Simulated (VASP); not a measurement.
Set up this calculation in VASP 6.6.1, as the native input.

```
Task                   : single point
Functional             : PBE
Potentials or basis    : VASP PAW PBE potentials, release 64 (Si)
Cutoff                 : 520 eV
k mesh                 : 8 × 8 × 10
Occupations            : gaussian, width 0.02 eV
Spin                   : no spin polarisation
Dipole correction      : no
Further INCAR settings : ALGO = Normal; EDIFF = 1e-06; NBANDS = 11
```

The structure of Si lies in POSCAR:

```
Si
1.0
    4.1209500000      0.0000000000      0.0000000000
   -2.0604700000      3.5688500000      0.0000000000
    0.0000000000      0.0000000000      2.6547900000
Si
2
Direct
    0.3333300000      0.6666700000      0.5000000000
    0.6666700000      0.3333300000      0.5000000000
```

These files were run (other wordings do the same):

INCAR

```
SYSTEM = Si
  PREC = Accurate
  ENCUT = 520
  EDIFF = 1E-6
  ISMEAR = 0
  SIGMA = 0.02
  LREAL = .False.
  LASPH = .True.
  NELM = 80
  ALGO = Normal
  ISIF = 2
  LWAVE = .False.
  LCHARG = .True.
  GGA = PE
  LELF = .True.
  LVHAR = .True.
  NBANDS = 11
```

KPOINTS

```
regular mesh
0
Gamma
  8 8 10
  0 0 0
```

Potentials or basis: VASP PAW PBE potentials, release 64 (Si).

Command:

```console
$ cat potpaw_PBE.64/Si/POTCAR > POTCAR
$ mpirun -np 1 vasp_std > vasp.out
```

It gave:

- Pressure: 0.0 GPa
- Band gap on the k mesh: zero (band 4 reaches 8.09 eV, above the bottom of band 5 at 3.90 eV)

Wall time 23 s on 1 thread of Intel Xeon 6975P-C (shared host), peak memory 0.18 GiB.
